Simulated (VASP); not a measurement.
Computed with PBE GGA, VASP's PBE PAW potentials (set 64) (plane waves; VASP 6.6.1).

VASP ran on this input.

**INCAR**
```
ALGO=Fast
EDIFF=1E-5
EDIFFG=-0.03
ENCUT=400
GGA=PE
IBRION=2
ISIF=2
ISMEAR=0
ISPIN=2
ISYM=0
LASPH=.TRUE.
LCHARG=.FALSE.
LORBIT=10
LREAL=Auto
LWAVE=.TRUE.
MAGMOM=63*0.0476
NELM=100
NELMIN=4
NSW=70
NUPDOWN=3
PREC=Normal
SIGMA=0.05
SYSTEM=NSi62
```

POSCAR:
```
NSi62
1
   10.9370747000     0.0000000000     0.0000000000
    0.0000000000    10.9370747000     0.0000000000
   -0.0000000000    -0.0000000000    10.9370747000
Si N
62 1
Direct
  0.5000000000   0.0000000000   0.0000000000
  0.6250000000   0.1250000000   0.1250000000
  0.7500000000   0.2500000000   0.0000000000
  0.8750000000   0.3750000000   0.1250000000
  0.7500000000   0.0000000000   0.2500000000
  0.8750000000   0.1250000000   0.3750000000
  0.0000000000   0.0000000000   0.0000000000
  0.1250000000   0.1250000000   0.1250000000
  0.2500000000   0.2500000000   0.0000000000
  0.3750000000   0.3750000000   0.1250000000
  0.5000000000   0.5000000000   0.0000000000
  0.6250000000   0.6250000000   0.1250000000
  0.7500000000   0.7500000000   0.0000000000
  0.8750000000   0.8750000000   0.1250000000
  0.2500000000   0.0000000000   0.2500000000
  0.3750000000   0.1250000000   0.3750000000
  0.4970580000   0.2522200000   0.2492850000
  0.7493230000   0.5012370000   0.2502110000
  0.8750000000   0.6250000000   0.3750000000
  0.5000000000   0.0000000000   0.5000000000
  0.6250000000   0.1250000000   0.6250000000
  0.7482400000   0.2508520000   0.4975610000
  0.8750000000   0.3750000000   0.6250000000
  0.7500000000   0.0000000000   0.7500000000
  0.8750000000   0.1250000000   0.8750000000
  0.0000000000   0.5000000000   0.0000000000
  0.1250000000   0.6250000000   0.1250000000
  0.2500000000   0.7500000000   0.0000000000
  0.3750000000   0.8750000000   0.1250000000
  0.0000000000   0.2500000000   0.2500000000
  0.1250000000   0.3750000000   0.3750000000
  0.2500000000   0.5000000000   0.2500000000
  0.3750000000   0.6250000000   0.3750000000
  0.5000000000   0.7500000000   0.2500000000
  0.6250000000   0.8750000000   0.3750000000
  0.0000000000   0.0000000000   0.5000000000
  0.1250000000   0.1250000000   0.6250000000
  0.2500000000   0.2500000000   0.5000000000
  0.3750000000   0.3750000000   0.6250000000
  0.6250000000   0.6250000000   0.6250000000
  0.7500000000   0.7500000000   0.5000000000
  0.8750000000   0.8750000000   0.6250000000
  0.2500000000   0.0000000000   0.7500000000
  0.3750000000   0.1250000000   0.8750000000
  0.5000000000   0.2500000000   0.7500000000
  0.6250000000   0.3750000000   0.8750000000
  0.7500000000   0.5000000000   0.7500000000
  0.8750000000   0.6250000000   0.8750000000
  0.0000000000   0.7500000000   0.2500000000
  0.1250000000   0.8750000000   0.3750000000
  0.0000000000   0.5000000000   0.5000000000
  0.1250000000   0.6250000000   0.6250000000
  0.2500000000   0.7500000000   0.5000000000
  0.3750000000   0.8750000000   0.6250000000
  0.0000000000   0.2500000000   0.7500000000
  0.1250000000   0.3750000000   0.8750000000
  0.2500000000   0.5000000000   0.7500000000
  0.3750000000   0.6250000000   0.8750000000
  0.5000000000   0.7500000000   0.7500000000
  0.6250000000   0.8750000000   0.8750000000
  0.0000000000   0.7500000000   0.7500000000
  0.1250000000   0.8750000000   0.8750000000
  0.4975180000   0.5014650000   0.4966160000
```

File KPOINTS:
```
kpoints
0
gamma
  1 1 1
```

POTCAR, in this order: Si N (PBE.64 set). Program: vasp_gam.

The supercell is sampled at Γ alone, which is coarse: total energies, pressure and levels can be off, energies of defects by several tenths of an eV.

### Question
NUPDOWN holds the cell moment at 3 μB, a high-spin state that need not be the ground state. Predict the energy per atom (σ→0) after relaxation in the fixed cell.

### Answer

```
Property                       Result
---------------------  --------------
energy per atom (σ→0)  -5.323 eV/atom
```

OSZICAR:
```
...
RMM:   4    -0.335358952054E+03   -0.13365E-05   -0.24707E-05   413   0.122E-02
  23 F= -.33535895E+03 E0= -.33535353E+03  d E =-.123934E-02  mag=     3.0000
       N       E                     dE             d eps       ncg     rms          rms(c)
DAV:   1    -0.335359574674E+03   -0.62396E-03   -0.56610E-02   656   0.465E-01    0.839E-02
RMM:   2    -0.335359773328E+03   -0.19865E-03   -0.22193E-03   640   0.105E-01    0.395E-02
RMM:   3    -0.335359805130E+03   -0.31802E-04   -0.44259E-04   651   0.489E-02    0.224E-02
RMM:   4    -0.335359811120E+03   -0.59902E-05   -0.92216E-05   637   0.229E-02
  24 F= -.33535981E+03 E0= -.33535483E+03  d E =-.859066E-03  mag=     3.0000
```

The cell is a supercell with a defect, built from Si (diamond): N_Si-vac_Si.
